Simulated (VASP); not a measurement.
Level of theory: PBEsol GGA, VASP's PBE PAW potentials (set 64) (plane waves; VASP).

Input for VASP

INCAR:
```
SYSTEM = HgS
PREC = Normal
ENCUT = 400
EDIFF = 1E-5
NELM = 100
ALGO = Fast
LREAL = .FALSE.
LASPH = .TRUE.
ISMEAR = 0
SIGMA = 0.05
GGA = PS
LMAXMIX = 6
LWAVE = .FALSE.
LCHARG = .FALSE.
NELMIN = 4
IBRION = 2
ISIF = 2
NSW = 20
EDIFFG = -0.03
```

File POSCAR:
```
HgS
1.0
  0.0000000000   2.9443736495   2.9443736495
  2.9443736495   0.0000000000   2.9443736495
  2.9443736495   2.9443736495   0.0000000000
Hg S
1 1
Cart
  0.0000000000   0.0000000000   0.0000000000
  4.4165604742   4.4165604742   4.4165604742
```

### KPOINTS
```
K-points
0
Gamma
9 9 9
```

POTCAR, in this order: Hg S (PBE.64 set). Program: vasp_std.

Unless said otherwise, spin-orbit coupling is left out, though it shifts the bands of the heavy elements here.

Q: Predict the energy per atom (σ→0), band gap (on the k-mesh).

A: 
```
Item                                                        Result
------------------------  ----------------------------------------
energy per atom (σ→0)                               -2.639 eV/atom
band gap (on the k-mesh)  none (metal, semimetal or under 0.01 eV)
```

OSZICAR:
```
...
RMM:   6    -0.529448071691E+01    0.39513E+00   -0.82879E-01   910   0.686E+00    0.824E+00
RMM:   7    -0.528233409088E+01    0.12147E-01   -0.16746E-01   910   0.254E+00    0.291E+00
RMM:   8    -0.527796562102E+01    0.43685E-02   -0.12425E-02   910   0.978E-01    0.938E-01
RMM:   9    -0.527792061651E+01    0.45005E-04   -0.26337E-03   910   0.470E-01    0.155E-01
RMM:  10    -0.527795997405E+01   -0.39358E-04   -0.72248E-04   910   0.247E-01    0.161E-01
RMM:  11    -0.527795912174E+01    0.85231E-06   -0.19766E-04   910   0.161E-01    0.427E-02
RMM:  12    -0.527795882945E+01    0.29229E-06   -0.46719E-05   836   0.629E-02
   1 F= -.52779588E+01 E0= -.52779057E+01  d E =-.527796E+01
```

The compound is HgS in the zinc blende structure, metacinnabar; cinnabar is the stable form. It was relaxed first.
